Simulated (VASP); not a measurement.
# TaNiGe (Cmmm) in VASP: single point with PBE

Aim: the single point of TaNiGe with PBE.

Program: VASP 6.6.1. These are calculated values, not measurements. Logs are shortened: lines on timing, memory, paths and dates and some standing lists are left out, and cuts for length are marked.

### 1 The cell of the first run

Symmetry: Cmmm, No. 65, orthorhombic system. The conventional cell has a = 5.153 Å, b = 5.484 Å, c = 3.907 Å, α = 90.00°, β = 90.00°, γ = 90.00°. Within 3.4 Å of Ta (site symmetry mmm) lie 4 Ge at 2.58 to 2.74 Å and 8 Ni at 3.23 to 3.37 Å. Within 2.6 Å of Ni (site symmetry mmm) lie 2 Ge at 1.95 Å. Within 2.6 Å of Ge (site symmetry mmm) lie 2 Ni at 1.95 Å and 2 Ta at 2.58 Å.

### 2 Single point, PBE, collinear spin, ferromagnetic start

Contents of INCAR:

```
ALGO     = Normal         # electronic algorithm
EDIFF    = 1E-6           # SCF threshold, eV
ENCUT    = 600            # plane-wave cutoff, eV
GGA      = PE             # functional
GGA_COMPAT= False        
ISIF     = 2              # what is computed and relaxed
ISMEAR   = 0              # smearing method
ISPIN    = 2              # spin polarisation
LASPH    = True           # aspherical terms in the spheres
LCHARG   = True           # write CHGCAR
LELF     = True           # ELF
LMAXMIX  = 4              # l up to which the mixer works
LORBIT   = 11             # projections on sites
LREAL    = False          # projectors in reciprocal space
LVHAR    = True         
LWAVE    = False          # write WAVECAR
MAGMOM   = 0 2 0          # initial moments
NBANDS   = 28             # bands
NELM     = 200            # most SCF steps
PREC     = Accurate       # precision mode
SIGMA    = 0.1            # smearing width, eV
```

Contents of KPOINTS:

```
k-points
0
Gamma
  4 4 4
```

Contents of POSCAR:

```
TaNiGe
1.0
    2.5764432200     -2.7419621700      0.0000000000
    2.5764432200      2.7419621700      0.0000000000
    0.0000000000      0.0000000000      3.9069365900
Ta Ni Ge
1 1 1
Direct
    0.5000000000      0.5000000000      0.5000000000
    0.0000000000      0.0000000000      0.0000000000
    0.0000000000      0.0000000000      0.5000000000
```

Potentials or basis: VASP PAW PBE potentials, release 64 (Ta_pv, Ni, Ge_d).

The run is started by

```
$ cat potpaw_PBE.64/Ta_pv/POTCAR potpaw_PBE.64/Ni/POTCAR potpaw_PBE.64/Ge_d/POTCAR > POTCAR
$ mpirun -np 1 vasp_std > vasp.out
```

OUTCAR:

```text
EDIFF = 1E-6
   ENCUT = 600
   GGA = PE
   ISIF = 2
   ISMEAR = 0
   ISPIN = 2
   LASPH = True
   LORBIT = 11
   LREAL = False
   NELM = 200
   PREC = Accurate

 ion  position               nearest neighbor table
   1  0.500  0.500  0.500-   3 2.58   3 2.58   3 2.74   3 2.74   2 3.23   2 3.23   2 3.23   2 3.23

   2  0.000  0.000  0.000-   3 1.95   3 1.95   1 3.23   1 3.23   1 3.23   1 3.23
   3  0.000  0.000  0.500-   2 1.95   2 1.95   1 2.58   1 2.58   1 2.74   1 2.74

  LATTYP: Found a base centered orthorhombic cell.
 ALAT       =     5.1528864400
 B/A-ratio  =     1.0642431973
 C/A-ratio  =     0.7582035109

  Lattice vectors:

 A1 = (   2.5764432200,  -2.7419621700,   0.0000000000)
 A2 = (   2.5764432200,   2.7419621700,   0.0000000000)
 A3 = (   0.0000000000,   0.0000000000,   3.9069365900)

Analysis of symmetry for initial positions (statically):
=====================================================================
 Subroutine PRICEL returns:
 Original cell was already a primitive cell.

 Routine SETGRP: Setting up the symmetry group for a
 base centered orthorhombic supercell.

 Subroutine GETGRP returns: Found  8 space group operations
 (whereof  8 operations were pure point group operations)
 out of a pool of  8 trial point group operations.

The static configuration has the point symmetry D_2h.

Analysis of symmetry for dynamics (positions and initial velocities):
=====================================================================
 Subroutine PRICEL returns:
 Original cell was already a primitive cell.

 Routine SETGRP: Setting up the symmetry group for a
 base centered orthorhombic supercell.

 Subroutine GETGRP returns: Found  8 space group operations
 (whereof  8 operations were pure point group operations)
 out of a pool of  8 trial point group operations.

The dynamic configuration has the point symmetry D_2h.

Analysis of structural, dynamic, and magnetic symmetry:
=====================================================================
 Subroutine PRICEL returns:
 Original cell was already a primitive cell.

 Routine SETGRP: Setting up the symmetry group for a
 base centered orthorhombic supercell.

 Subroutine GETGRP returns: Found  8 space group operations
 (whereof  8 operations were pure point group operations)
 out of a pool of  8 trial point group operations.

The overall configuration has the point symmetry D_2h.

 Subroutine INISYM returns: Found  8 space group operations
 (whereof  8 operations are pure point group operations),
 and found     1 'primitive' translations

----------------------------------------------------------------------------------------

                                     Primitive cell

  volume of cell :      55.2012

  direct lattice vectors                    reciprocal lattice vectors
     2.576443220 -2.741962170  0.000000000     0.194065988 -0.182351166  0.000000000
     2.576443220  2.741962170  0.000000000     0.194065988  0.182351166  0.000000000
     0.000000000  0.000000000  3.906936590     0.000000000  0.000000000  0.255955012

  length of vectors
     3.762501323  3.762501323  3.906936590     0.266295993  0.266295993  0.255955012

  position of ions in fractional coordinates (direct lattice)
     0.500000000  0.500000000  0.500000000
     0.000000000  0.000000000  0.000000000
     0.000000000  0.000000000  0.500000000

  ion indices of the primitive-cell ions
   primitive index   ion index
                 1           1
                 2           2
                 3           3

----------------------------------------------------------------------------------------

 KPOINTS: k-points

Automatic generation of k-mesh.
 Grid dimensions read from file:
 generate k-points for:    4    4    4

 Generating k-lattice:

  Cartesian coordinates                     Fractional coordinates (reciprocal lattice)
     0.048516497 -0.045587792  0.000000000     0.250000000  0.000000000  0.000000000
     0.048516497  0.045587792  0.000000000     0.000000000  0.250000000  0.000000000
     0.000000000  0.000000000  0.063988753     0.000000000  0.000000000  0.250000000

  Length of vectors
     0.066573998  0.066573998  0.063988753

  Shift w.r.t. Gamma in fractional coordinates (k-lattice)
     0.000000000  0.000000000  0.000000000

 Subroutine IBZKPT returns following result:
 ===========================================

 Found     21 irreducible k-points:

 Following reciprocal coordinates:
            Coordinates               Weight
  0.000000  0.000000  0.000000      1.000000
  0.250000  0.000000  0.000000      4.000000
  0.500000  0.000000  0.000000      2.000000
  0.250000  0.250000  0.000000      2.000000
  0.500000  0.250000  0.000000      4.000000
 -0.250000  0.250000  0.000000      2.000000
[... 13 lines left out ...]
 -0.250000  0.250000  0.500000      2.000000
  0.500000  0.500000  0.500000      1.000000
   k-points           NKPTS =     21   k-points in BZ     NKDIM =     21   number of bands    NBANDS=     28
   number of dos      NEDOS =    301   number of ions     NIONS =      3
   total plane-waves  NPLWV =  28800
   dimension x,y,z NGX =    30 NGY =   30 NGZ =   32
   dimension x,y,z NGXF=    60 NGYF=   60 NGZF=   64
   ions per type =               1   1   1
   NGX,Y,Z   is equivalent  to a cutoff of  13.26, 13.26, 13.62 a.u.
   NGXF,Y,Z  is equivalent  to a cutoff of  26.51, 26.51, 27.23 a.u.
 SYSTEM =  unknown system
   PREC   = accura    normal or accurate (medium, high low for compatibility)
   ISTART =      0    job   : 0-new  1-cont  2-samecut
   ICHARG =      2    charge: 1-file 2-atom 10-const
   ISPIN  =      2    spin polarized calculation?
   LNONCOLLINEAR =      F non collinear calculations
   LSORBIT =      F    spin-orbit coupling
   LASPH  =      T    aspherical Exc in radial PAW
   ENCUT  =  600.0 eV  44.10 Ry    6.64 a.u.   7.51  7.51  7.80*2*pi/ulx,y,z
   NELM   =    200;   NELMIN=  2; NELMDL= -5     # of ELM steps
   EDIFF  = 0.1E-05   stopping-criterion for ELM
   LREAL  =      F    real-space projection
[... 7 lines left out ...]
   TEBEG  =    0.0;   TEEND  =   0.0 temperature during run
   PSTRESS=    0.0 pullay stress
   NELECT =      35.0000    total number of electrons
   NUPDOWN=      -1.0000    fix difference up-down
   EMIN   =  10.00;   EMAX   =-10.00  energy-range for DOS
   EFERMI =   0.00;   METHOD = LEGACY
   ISMEAR =     0;   SIGMA  =   0.10  broadening in eV -4-tet -1-fermi 0-gaus
   EFERMI_NEDOS =   21; number of points for ismear=-14 and -15
   IALGO  =     38    algorithm
   IMIX   =      4    mixing-type and parameters
     AMIX     =   0.40;   BMIX     =  1.00
     AMIX_MAG =   1.60;   BMIX_MAG =  1.00
  volume/ion in A,a.u.               =      18.40       124.17
  Fermi-wavevector in a.u.,A,eV,Ry     =   1.406419  2.657746 26.912519  1.978014
  Thomas-Fermi vector in A             =   2.528781
   LORBIT       =     11    0 simple, 1 ext, 2 COOP (PROOUT), +10 PAW based schemes
   GGA     = PE    functional components
   LHFCALC =     F    Hartree Fock is set to
   AEXX    =    0.0000 exact exchange contribution
   IVDW    =     0    specifies the selected vdW correction
   LEPSILON=     F    determine dielectric tensor
   LRPA    =     F    only Hartree local field effects (RPA)
 spin polarized calculation
 Gauss-broadening in eV      SIGMA  =   0.10
  energy-cutoff  :      600.00
  volume of cell :       55.20
 maximum number of plane-waves:      1860
   NGX = 15   NGY = 15   NGZ = 15

 number of electron      34.9999983 magnetization      -0.0243560

 number of electron      34.9999983 magnetization       0.0003832

 Free energy of the ion-electron system (eV)
  ---------------------------------------------------
  ext. energy  EPLUGINS =         0.00000000
  ---------------------------------------------------
  free energy    TOTEN  =       -18.22721406 eV

  energy without entropy =      -18.21206014  energy(sigma->0) =      -18.21963710

 E-fermi :   5.3592     XC(G=0): -11.2969

 val. band max:        5.3042837192   @ k =   0.5000   0.2500   0.2500
 cond. band min:       5.4618693349   @ k =   0.5000   0.2500   0.5000
 fundamental gap:      0.1575856157
 Fermi energy:         5.3591615567

 spin component 1

 k-point     1 :       0.0000    0.0000    0.0000
  band No.  band energies     occupation
      1     -29.9172      1.00000
      2     -29.8651      1.00000
      3     -29.8472      1.00000
      4     -18.8807      1.00000
      5     -18.6789      1.00000
      6     -18.6761      1.00000
[... 20 lines left out ...]
     27      16.4116      0.00000
     28      17.0356      0.00000

 k-point     2 :       0.2500    0.0000    0.0000
  band No.  band energies     occupation
      1     -29.9337      1.00000
      2     -29.8635      1.00000
      3     -29.8598      1.00000
      4     -18.8757      1.00000
      5     -18.6796      1.00000
      6     -18.6758      1.00000
[... 20 lines left out ...]
     27      15.9249      0.00000
     28      16.9002      0.00000

 k-point     3 :       0.5000    0.0000    0.0000
  band No.  band energies     occupation
      1     -29.9547      1.00000
      2     -29.8677      1.00000
      3     -29.8618      1.00000
      4     -18.8708      1.00000
      5     -18.6805      1.00000
      6     -18.6753      1.00000
[... 522 lines left out ...]
      2     -29.8857      1.00000
      3     -29.8663      1.00000
      4     -18.7789      1.00000
      5     -18.6670      1.00000
      6     -18.6646      1.00000
[... 20 lines left out ...]
     27      16.5310      0.00000
     28      17.2816      0.00000

 k-point    21 :       0.5000    0.5000    0.5000
  band No.  band energies     occupation
      1     -29.9629      1.00000
      2     -29.8870      1.00000
      3     -29.8816      1.00000
      4     -18.7783      1.00000
      5     -18.6699      1.00000
      6     -18.6665      1.00000
[... 20 lines left out ...]
     27      18.3510      0.00000
     28      20.1569      0.00000
 Fermi energy:         5.3591615567

 spin component 2

 k-point     1 :       0.0000    0.0000    0.0000
  band No.  band energies     occupation
      1     -29.9171      1.00000
      2     -29.8649      1.00000
      3     -29.8471      1.00000
      4     -18.8807      1.00000
      5     -18.6789      1.00000
      6     -18.6761      1.00000
[... 20 lines left out ...]
     27      16.4117      0.00000
     28      17.0358      0.00000

 k-point     2 :       0.2500    0.0000    0.0000
  band No.  band energies     occupation
      1     -29.9336      1.00000
      2     -29.8633      1.00000
      3     -29.8597      1.00000
      4     -18.8757      1.00000
      5     -18.6796      1.00000
      6     -18.6758      1.00000
[... 20 lines left out ...]
     27      15.9250      0.00000
     28      16.9003      0.00000

 k-point     3 :       0.5000    0.0000    0.0000
  band No.  band energies     occupation
      1     -29.9546      1.00000
      2     -29.8676      1.00000
      3     -29.8617      1.00000
      4     -18.8708      1.00000
      5     -18.6805      1.00000
      6     -18.6753      1.00000
[... 523 lines left out ...]
      3     -29.8662      1.00000
      4     -18.7789      1.00000
      5     -18.6670      1.00000
      6     -18.6646      1.00000
[... 20 lines left out ...]
     27      16.5310      0.00000
     28      17.2817      0.00000

 k-point    21 :       0.5000    0.5000    0.5000
  band No.  band energies     occupation
      1     -29.9628      1.00000
      2     -29.8869      1.00000
      3     -29.8815      1.00000
      4     -18.7783      1.00000
      5     -18.6699      1.00000
      6     -18.6665      1.00000
[... 20 lines left out ...]
     27      18.3511      0.00000
     28      20.1569      0.00000

------------------------ aborting loop because EDIFF is reached ----------------------------------------

  FORCE on cell =-STRESS in cart. coord.  units (eV):
  Direction    XX          YY          ZZ          XY          YZ          ZX
  --------------------------------------------------------------------------------------
  -------------------------------------------------------------------------------------
  Total       -2.6710850     -6.6617348     19.9913858      0.0000000      0.0000000      0.0000000
  in kB      -77.5264510   -193.3523826    580.2365615      0.0000000      0.0000000      0.0000000
  external PRESSURE =     103.1192427 kB  Pullay stress =       0.0000000 kB

 VOLUME and BASIS-vectors are now :
 -----------------------------------------------------------------------------
  energy-cutoff  :      600.00
  volume of cell :       55.20
      direct lattice vectors                 reciprocal lattice vectors
     2.576443220 -2.741962170  0.000000000     0.194065988 -0.182351166  0.000000000
     2.576443220  2.741962170  0.000000000     0.194065988  0.182351166  0.000000000
     0.000000000  0.000000000  3.906936590     0.000000000  0.000000000  0.255955012

 POSITION                                       TOTAL-FORCE (eV/Angst)
 -----------------------------------------------------------------------------------
      2.57644      0.00000      1.95347         0.000000      0.000000      0.000000
      0.00000      0.00000      0.00000         0.000000      0.000000      0.000000
      0.00000      0.00000      1.95347        -0.000000      0.000000      0.000000
 -----------------------------------------------------------------------------------
    total drift:                                0.000000     -0.000000      0.000000

  FREE ENERGIE OF THE ION-ELECTRON SYSTEM (eV)
  ---------------------------------------------------
  free  energy   TOTEN  =       -18.2272140588 eV

  energy  without entropy=      -18.2120601405  energy(sigma->0) =      -18.21963710

 total charge

# of ion       s       p       d       tot
------------------------------------------
    1        0.262   6.083   2.210   8.555
    2        0.515   0.533   8.575   9.622
    3        1.186   1.578  10.165  12.929
--------------------------------------------------
tot          1.963   8.194  20.950  31.107

 magnetization (x)

# of ion       s       p       d       tot
------------------------------------------
    1        0.000   0.000   0.000   0.000
    2       -0.000   0.000   0.000   0.000
    3       -0.000  -0.000   0.000  -0.000
--------------------------------------------------
tot          0.000  -0.000   0.000   0.000
```

Run time: 34 s. Hardware: 1 thread of Intel Xeon 6975P-C (Granite Rapids), shared host; peak memory 0.23 GiB.

Results:

```
Free energy                                           : -18.2272 eV
Pressure                                              : 10.3 GPa
Net moment                                            : 0.00 μB per cell
Valence electrons inside the program's atomic spheres : Ta 8.55; Ni 9.62; Ge 12.93
```

Caveat: the k points lie up to 0.42 Å⁻¹ apart; the starting moments collapsed, and a magnetic state may lie lower; spin-orbit coupling is left out, which moves the levels of the heavy elements.
